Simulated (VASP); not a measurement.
Consider the following.

```
GaSe
1.0
    3.77344     0.00000     0.00000
   -1.88672     3.26790     0.00000
    0.00000     0.00000    16.52079
Ga Se
4 4
Cartesian
  0.00000   0.00000   1.22122
  0.00000   0.00000  15.29957
  1.88672   1.08930   7.04000
  1.88672   1.08930   9.48079
  1.88672   1.08930  14.14460
  1.88672   1.08930   2.37619
  0.00000   2.17860  10.63625
  0.00000   2.17860   5.88454
```

Calculation: PBEsol GGA, VASP's PBE PAW potentials (set 64) (plane waves; VASP). Settings: 300 eV cut-off, 5×5×1 Γ-centred mesh, Fermi-Dirac smearing of 0.020 eV, potentials Ga_d Se.

Problem. Give the energies of bands 29 to 42 at the high-symmetry points, in eV from the valence-band maximum.

Solution. 
```tsv
band	Γ	M	K	A	L	H
29	-1.35	-3.84	-4.62	-1.30	-3.77	-4.62
30	-1.32	-3.67	-4.61	-1.30	-3.74	-4.61
31	-1.32	-2.69	-4.22	-1.30	-2.65	-4.22
32	-1.26	-2.59	-4.20	-1.30	-2.65	-4.21
33	-1.26	-2.56	-2.88	-1.16	-2.53	-2.82
34	-1.19	-2.44	-2.82	-1.16	-2.40	-2.80
35	-1.19	-2.32	-2.21	-1.15	-2.37	-2.40
36	-1.13	-2.25	-2.15	-1.15	-2.37	-2.21
37	-1.13	-2.06	-2.10	-0.74	-1.97	-2.10
38	0.00	-1.87	-2.08	-0.74	-1.84	-1.91
39	0.93	1.40	1.86	1.44	1.31	1.79
40	1.73	1.46	1.87	1.45	1.39	1.91
41	2.16	1.70	2.65	2.18	1.71	2.66
42	2.20	1.72	2.76	2.18	1.87	2.80
```

The gap is direct, 0.93 eV, from the valence maximum at Γ to the conduction minimum at Γ.

The structure comes from a computed database's GaSe entry (P-6m2); how it stands against other phases isn't given here. The cell was not relaxed at this level.
